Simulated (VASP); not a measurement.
# Li4GeN2 (Cmmm) in VASP: a series of runs, part 2 of 2

VASP 6.6.1. Earlier steps stand in the parts before.

## 3. Relaxation of cell and atoms, PBE

This run uses another cell than the first one, of 13.31 Å³/atom, 1.088 times its volume.

Contents of INCAR:

```
PREC = Normal
ENCUT = 520
EDIFF = 1E-4
ISMEAR = 0
SIGMA = 0.15
LREAL = F
LASPH = T
NELM = 60
ALGO = Fast
ISIF = 3
LWAVE = F
LCHARG = F
GGA = PE
IBRION = 2
NSW = 24
EDIFFG = -0.08
```

Contents of KPOINTS:

```
Automatic mesh
0
Gamma
  3 3 4
```

Contents of POSCAR:

```
Li4GeN2
1.0
    5.2856848800      0.0000000000      0.0000000000
    0.0000000000      5.2856848800      0.0000000000
    0.0000000000      0.0000000000      3.3351462200
Li Ge N
4 1 2
Direct
    0.2210000000      0.2210000000      0.0000000000
    0.7790000000      0.2210000000      0.0000000000
    0.7790000000      0.7790000000      0.0000000000
    0.2210000000      0.7790000000      0.0000000000
    0.0000000000      0.0000000000      0.0000000000
    0.0000000000      0.5000000000      0.5000000000
    0.5000000000      0.0000000000      0.5000000000
```

Potentials or basis: VASP PAW PBE potentials, release 64 (Li_sv, Ge_d, N).

Started as:

```
> cat potpaw_PBE.64/Li_sv/POTCAR potpaw_PBE.64/Ge_d/POTCAR potpaw_PBE.64/N/POTCAR > POTCAR
> mpirun -np 1 vasp_std > vasp.out
```

OUTCAR:

```text
PREC = Normal
   ENCUT = 520
   EDIFF = 1E-4
   ISMEAR = 0
   LREAL = F
   LASPH = T
   NELM = 60
   ISIF = 3
   GGA = PE
   IBRION = 2
   NSW = 24
   EDIFFG = -0.08

 ion  position               nearest neighbor table
   1  0.221  0.221  0.000-   5 1.65   4 2.34   2 2.34
   2  0.779  0.221  0.000-   5 1.65   3 2.34   1 2.34
   3  0.779  0.779  0.000-   5 1.65   4 2.34   2 2.34
   4  0.221  0.779  0.000-   5 1.65   3 2.34   1 2.34
   5  0.000  0.000  0.000-   1 1.65   2 1.65   3 1.65   4 1.65
   6  0.000  0.500  0.500-
   7  0.500  0.000  0.500-

  LATTYP: Found a simple tetragonal cell.
 ALAT       =     5.2856848800
 C/A-ratio  =     0.6309771195

  Lattice vectors:

 A1 = (   5.2856848800,   0.0000000000,   0.0000000000)
 A2 = (   0.0000000000,   5.2856848800,   0.0000000000)
 A3 = (   0.0000000000,   0.0000000000,   3.3351462200)

Analysis of symmetry for initial positions (statically):
=====================================================================
 Subroutine PRICEL returns:
 Original cell was already a primitive cell.

 Routine SETGRP: Setting up the symmetry group for a
 simple tetragonal supercell.

 Subroutine GETGRP returns: Found 16 space group operations
 (whereof 16 operations were pure point group operations)
 out of a pool of 16 trial point group operations.

The static configuration has the point symmetry D_4h.

Analysis of symmetry for dynamics (positions and initial velocities):
=====================================================================
 Subroutine PRICEL returns:
 Original cell was already a primitive cell.

 Routine SETGRP: Setting up the symmetry group for a
 simple tetragonal supercell.

 Subroutine GETGRP returns: Found 16 space group operations
 (whereof 16 operations were pure point group operations)
 out of a pool of 16 trial point group operations.

The dynamic configuration has the point symmetry D_4h.

[... 130 lines left out ...]
   NGX = 19   NGY = 19   NGZ = 13

--------------------------------------- Ionic step        1  -------------------------------------------

 number of electron      36.0000009 magnetization

 Free energy of the ion-electron system (eV)
  ---------------------------------------------------
  ext. energy  EPLUGINS =         0.00000000
  ---------------------------------------------------
  free energy    TOTEN  =       -12.26406926 eV

  energy without entropy =      -12.17591053  energy(sigma->0) =      -12.21998989

------------------------ aborting loop because EDIFF is reached ----------------------------------------

  FORCE on cell =-STRESS in cart. coord.  units (eV):
  Direction    XX          YY          ZZ          XY          YZ          ZX
  --------------------------------------------------------------------------------------
  -------------------------------------------------------------------------------------
  Total       28.1039847     28.1039847    -13.8080361      0.0000000      0.0000000      0.0000000
  in kB      483.2379877    483.2379877   -237.4242531      0.0000000      0.0000000      0.0000000
  external PRESSURE =     243.0172408 kB  Pullay stress =       0.0000000 kB
[... 28 lines left out ...]
--------------------------------------- Ionic step        2  -------------------------------------------

 number of electron      36.0000034 magnetization

------------------------ aborting loop EDIFF was not reached (unconverged)  ----------------------------

  FORCE on cell =-STRESS in cart. coord.  units (eV):
  Direction    XX          YY          ZZ          XY          YZ          ZX
  --------------------------------------------------------------------------------------
  -------------------------------------------------------------------------------------
  Total      -10.0925100    -10.0925100    -11.3702449      0.0000000     -0.0000000     -0.0000000
  in kB     -134.5986069   -134.5986069   -151.6391000      0.0000000     -0.0000000     -0.0000000
  external PRESSURE =    -140.2787713 kB  Pullay stress =       0.0000000 kB
[... 295 lines left out ...]
  FREE ENERGIE OF THE ION-ELECTRON SYSTEM (eV)
  ---------------------------------------------------
  free  energy   TOTEN  =       -23.1663072189 eV

  energy  without entropy=      -23.0971480666  energy(sigma->0) =      -23.13172764

[... ionic steps 4 to 9 ...]

--------------------------------------- Ionic step       10  -------------------------------------------

 number of electron      35.9999948 magnetization

 E-fermi :   3.8847     XC(G=0):  -9.9684
[... 309 lines left out ...]
--------------------------------------- Ionic step       12  -------------------------------------------

 number of electron      36.0000159 magnetization

 Free energy of the ion-electron system (eV)
  ---------------------------------------------------
  ext. energy  EPLUGINS =         0.00000000
  ---------------------------------------------------
  free energy    TOTEN  =       -25.33361847 eV

  energy without entropy =      -25.30987053  energy(sigma->0) =      -25.32174450

 E-fermi :   4.0793     XC(G=0): -10.0710

 val. band max:        3.9467561717   @ k =   0.0000   0.0000   0.2500
 cond. band min:       4.1204110973   @ k =   0.3333   0.3333   0.0000
 fundamental gap:      0.1736549256
 Fermi energy:         4.0793370533
[... 257 lines left out ...]
  FREE ENERGIE OF THE ION-ELECTRON SYSTEM (eV)
  ---------------------------------------------------
  free  energy   TOTEN  =       -25.3336184739 eV

  energy  without entropy=      -25.3098705292  energy(sigma->0) =      -25.32174450

 reached required accuracy - stopping structural energy minimisation
```

CONTCAR:

```text
Li4GeN2
   1.00000000000000
     5.4665830396656681   -0.0000000000000000    0.0000000000000000
     0.0000000000000000    5.4665830396656681    0.0000000000000000
    -0.0000000000000000   -0.0000000000000000    2.5187297717626720
  Li              Ge              N
     4     1     2
Direct
     0.2924238023000307    0.2924238023000307    0.0000000000000000
     0.7075761976999695    0.2924238023000307    0.0000000000000000
     0.7075761976999694    0.7075761976999694    0.0000000000000000
     0.2924238023000307    0.7075761976999694    0.0000000000000000
     0.0000000000000000    0.0000000000000000    0.0000000000000000
     0.0000000000000000    0.5000000000000000    0.5000000000000000
     0.5000000000000000    0.0000000000000000    0.5000000000000000

  0.00000000E+00  0.00000000E+00  0.00000000E+00
  0.00000000E+00  0.00000000E+00  0.00000000E+00
  0.00000000E+00  0.00000000E+00  0.00000000E+00
  0.00000000E+00  0.00000000E+00  0.00000000E+00
  0.00000000E+00  0.00000000E+00  0.00000000E+00
  0.00000000E+00  0.00000000E+00  0.00000000E+00
  0.00000000E+00  0.00000000E+00  0.00000000E+00
```

It took 3.5 min on 1 thread of Intel Xeon 6975P-C (Granite Rapids), shared host; peak memory 0.16 GiB.

The run converged, but some of its settings lie outside the range that counts as converged, so its numbers aren't taken as properties of the crystal.

Results:

* Free energy: -25.3336 eV
* Relaxed volume: 10.75 Å³/atom
* Relaxed cell: a = 5.467 Å, b = 5.467 Å, c = 2.519 Å, α = 90.00°, β = 90.00°, γ = 90.00°
* Space group after relaxing (to 0.05 Å): P4/mmm (No. 123)
* Energy gained by relaxing: 1867.1 meV/atom
* Ionic steps: 12
* Largest force after relaxing: 0.035 eV/Å
* Band gap on the k mesh: none (metal or under the smearing width)

Caveat: the k mesh is coarse (spacing up to 0.47 Å⁻¹), so the values aren't converged; the cutoff is under 1.25 times the usual one of these potentials, so pressure, stress and relaxed cells hold a basis-set (Pulay) error; the volume moved by over 15 % at a fixed basis, so the end points are rough; the relaxation stopped at a loose force limit of 0.08 eV/Å, so its end isn't a converged minimum.

## 4. Relaxation of cell and atoms, PBE

This run uses another cell than the first one, of 11.48 Å³/atom, 0.939 times its volume.

INCAR is that of step 3.

Contents of KPOINTS:

```
Automatic mesh
0
Gamma
  5 5 5
```

Contents of POSCAR:

```
Li4GeN2
1.0
   -2.1042139200      2.1042139200      4.5383348400
    2.1042139200     -2.1042139200      4.5383348400
    2.1042139200      2.1042139200     -4.5383348400
Li Ge N
4 1 2
Direct
    0.7657889700      0.7657889700      0.0000000000
    0.2342110300      0.2342110300      0.0000000000
    0.0000000000      0.5000000000      0.5000000000
    0.5000000000      0.0000000000      0.5000000000
    0.0000000000      0.0000000000      0.0000000000
    0.2500000000      0.7500000000      0.5000000000
    0.7500000000      0.2500000000      0.5000000000
```

Potentials or basis: VASP PAW PBE potentials, release 64 (Li_sv, Ge_d, N).

Started as:

```
> cat potpaw_PBE.64/Li_sv/POTCAR potpaw_PBE.64/Ge_d/POTCAR potpaw_PBE.64/N/POTCAR > POTCAR
> mpirun -np 1 vasp_std > vasp.out
```

OUTCAR:

```text
PREC = Normal
   ENCUT = 520
   EDIFF = 1E-4
   ISMEAR = 0
   LREAL = F
   LASPH = T
   NELM = 60
   ISIF = 3
   GGA = PE
   IBRION = 2
   NSW = 24
   EDIFFG = -0.08

 ion  position               nearest neighbor table
   1  0.766  0.766  0.000-   6 2.11   7 2.11   7 2.11   6 2.11   5 2.13
   2  0.234  0.234  0.000-   7 2.11   6 2.11   6 2.11   7 2.11   5 2.13
   3  0.000  0.500  0.500-   5 2.10   5 2.10
   4  0.500  0.000  0.500-   5 2.10   5 2.10
   5  0.000  0.000  0.000-   3 2.10   4 2.10   3 2.10   4 2.10   1 2.13   2 2.13
   6  0.250  0.750  0.500-   1 2.11   2 2.11   1 2.11   2 2.11
   7  0.750  0.250  0.500-   1 2.11   2 2.11   1 2.11   2 2.11

  LATTYP: Found a body centered tetragonal cell.
 ALAT       =     4.2084278400
 C/A-ratio  =     2.1567839642

  Lattice vectors:

 A1 = (  -2.1042139200,   2.1042139200,   4.5383348400)
 A2 = (   2.1042139200,  -2.1042139200,   4.5383348400)
 A3 = (   2.1042139200,   2.1042139200,  -4.5383348400)

Analysis of symmetry for initial positions (statically):
=====================================================================
 Subroutine PRICEL returns:
 Original cell was already a primitive cell.

 Routine SETGRP: Setting up the symmetry group for a
 body centered tetragonal supercell.

 Subroutine GETGRP returns: Found 16 space group operations
 (whereof 16 operations were pure point group operations)
 out of a pool of 16 trial point group operations.

The static configuration has the point symmetry D_4h.

Analysis of symmetry for dynamics (positions and initial velocities):
=====================================================================
 Subroutine PRICEL returns:
 Original cell was already a primitive cell.

 Routine SETGRP: Setting up the symmetry group for a
 body centered tetragonal supercell.

 Subroutine GETGRP returns: Found 16 space group operations
 (whereof 16 operations were pure point group operations)
 out of a pool of 16 trial point group operations.

[... 113 lines left out ...]
   PSTRESS=    0.0 pullay stress
   NELECT =      36.0000    total number of electrons
   NUPDOWN=      -1.0000    fix difference up-down
   EMIN   =  10.00;   EMAX   =-10.00  energy-range for DOS
   EFERMI =   0.00;   METHOD = LEGACY
   ISMEAR =     0;   SIGMA  =   0.15  broadening in eV -4-tet -1-fermi 0-gaus
   EFERMI_NEDOS =   21; number of points for ismear=-14 and -15
   IALGO  =     68    algorithm
   IMIX   =      4    mixing-type and parameters
     AMIX     =   0.40;   BMIX     =  1.00
     AMIX_MAG =   1.60;   BMIX_MAG =  1.00
  volume/ion in A,a.u.               =      11.48        77.49
  Fermi-wavevector in a.u.,A,eV,Ry     =   1.252555  2.366986 21.346108  1.568895
  Thomas-Fermi vector in A             =   2.386450
   LORBIT       =      0    0 simple, 1 ext, 2 COOP (PROOUT), +10 PAW based schemes
   GGA     = PE    functional components
   LHFCALC =     F    Hartree Fock is set to
   AEXX    =    0.0000 exact exchange contribution
   IVDW    =     0    specifies the selected vdW correction
   LEPSILON=     F    determine dielectric tensor
   LRPA    =     F    only Hartree local field effects (RPA)
 conjugate gradient relaxation of ions
 non-spin polarized calculation
 RMM-DIIS sequential band-by-band and
 Gauss-broadening in eV      SIGMA  =   0.15
  energy-cutoff  :      520.00
  volume of cell :       80.38
 maximum number of plane-waves:      2186
   NGX = 21   NGY = 21   NGZ = 21

--------------------------------------- Ionic step        1  -------------------------------------------

 number of electron      36.0000105 magnetization

 Free energy of the ion-electron system (eV)
  ---------------------------------------------------
  ext. energy  EPLUGINS =         0.00000000
  ---------------------------------------------------
  free energy    TOTEN  =       -23.11160970 eV

  energy without entropy =      -23.05909988  energy(sigma->0) =      -23.08535479

------------------------ aborting loop because EDIFF is reached ----------------------------------------

  FORCE on cell =-STRESS in cart. coord.  units (eV):
  Direction    XX          YY          ZZ          XY          YZ          ZX
  --------------------------------------------------------------------------------------
  -------------------------------------------------------------------------------------
  Total        8.5112249      8.5112249     -1.5035597      0.0000000     -0.0000000      0.0000000
  in kB      169.6548754    169.6548754    -29.9705658      0.0000000     -0.0000000      0.0000000
  external PRESSURE =     103.1130616 kB  Pullay stress =       0.0000000 kB
[... 233 lines left out ...]
--------------------------------------- Ionic step        7  -------------------------------------------

 number of electron      35.9999998 magnetization

 Free energy of the ion-electron system (eV)
  ---------------------------------------------------
  ext. energy  EPLUGINS =         0.00000000
  ---------------------------------------------------
  free energy    TOTEN  =       -25.65649679 eV

  energy without entropy =      -25.63293649  energy(sigma->0) =      -25.64471664

 E-fermi :   3.2151     XC(G=0):  -9.6391

 val. band max:        3.2026614913   @ k =   0.2000   0.2000   0.2000
 cond. band min:       3.2937616135   @ k =   0.2000   0.0000   0.0000
 fundamental gap:      0.0911001222
 Fermi energy:         3.2151106220

 k-point     1 :       0.0000    0.0000    0.0000
  band No.  band energies     occupation
      1     -42.3342      2.00000
      2     -42.3242      2.00000
      3     -41.6160      2.00000
      4     -41.6080      2.00000
      5     -21.9572      2.00000
      6     -21.9084      2.00000
[... 473 lines left out ...]
  FREE ENERGIE OF THE ION-ELECTRON SYSTEM (eV)
  ---------------------------------------------------
  free  energy   TOTEN  =       -25.6564967942 eV

  energy  without entropy=      -25.6329364927  energy(sigma->0) =      -25.64471664

 reached required accuracy - stopping structural energy minimisation
```

OSZICAR:

```text
N       E                     dE             d eps       ncg     rms          rms(c)
DAV:   1     0.302420191897E+03    0.30242E+03   -0.18240E+04   884   0.285E+03
DAV:   2     0.278090285302E+02   -0.27461E+03   -0.26737E+03   870   0.671E+02
DAV:   3    -0.157378238792E+02   -0.43547E+02   -0.41936E+02   942   0.164E+02
DAV:   4    -0.262463137330E+02   -0.10508E+02   -0.10455E+02  1524   0.605E+01
[... 183 lines left out ...]
RMM:   2    -0.256563994765E+02   -0.12950E-02   -0.82065E-02   996   0.233E+00    0.341E-01
RMM:   3    -0.256566659891E+02   -0.26651E-03   -0.26443E-02  1102   0.110E+00    0.218E-01
RMM:   4    -0.256564488969E+02    0.21709E-03   -0.93362E-03  1054   0.643E-01    0.730E-02
RMM:   5    -0.256564798912E+02   -0.30994E-04   -0.13505E-03   856   0.336E-01    0.370E-02
RMM:   6    -0.256564967942E+02   -0.16903E-04   -0.39165E-04   709   0.202E-01
   7 F= -.25656497E+02 E0= -.25644717E+02  d E =-.102349E+00
```

CONTCAR:

```text
Li4GeN2
   1.00000000000000
    -2.3096629213090663    2.3096629213090663    3.8140153603601368
     2.3096629213090663   -2.3096629213090663    3.8140153603601368
     2.3096629213090663    2.3096629213090663   -3.8140153603601368
  Li              Ge              N
     4     1     2
Direct
     0.6944787845287328    0.6944787845287328    1.0000000000000000
     0.3055212154712673    0.3055212154712673    0.0000000000000000
     0.0000000000000000    0.5000000000000000    0.5000000000000000
     0.5000000000000000    0.0000000000000000    0.5000000000000000
     0.0000000000000000    0.0000000000000000    0.0000000000000000
     0.2500000000000000    0.7500000000000000    0.5000000000000000
     0.7500000000000000    0.2500000000000000    0.5000000000000000

  0.00000000E+00  0.00000000E+00  0.00000000E+00
  0.00000000E+00  0.00000000E+00  0.00000000E+00
  0.00000000E+00  0.00000000E+00  0.00000000E+00
  0.00000000E+00  0.00000000E+00  0.00000000E+00
  0.00000000E+00  0.00000000E+00  0.00000000E+00
  0.00000000E+00  0.00000000E+00  0.00000000E+00
  0.00000000E+00  0.00000000E+00  0.00000000E+00
```

Wall time 3.1 min (1 thread of Intel Xeon 6975P-C (Granite Rapids), shared host); peak memory 0.19 GiB.

These settings aren't checked as converged: the numbers below hold their error.

What came out:

* Free energy: -25.6565 eV
* Relaxed volume: 11.63 Å³/atom
* Relaxed cell: a = 5.022 Å, b = 5.022 Å, c = 5.022 Å, α = 125.23°, β = 125.23°, γ = 81.15°
* Space group after relaxing (to 0.05 Å): I4/mmm (No. 139)
* Energy gained by relaxing: 363.6 meV/atom
* Ionic steps: 7
* Largest force after relaxing: 0.025 eV/Å
* Band gap on the k mesh: none (metal or under the smearing width)

Caveat: the k mesh is coarse (spacing up to 0.42 Å⁻¹), so the values aren't converged; the cutoff is under 1.25 times the usual one of these potentials, so pressure, stress and relaxed cells hold a basis-set (Pulay) error; the relaxation stopped at a loose force limit of 0.08 eV/Å, so its end isn't a converged minimum.
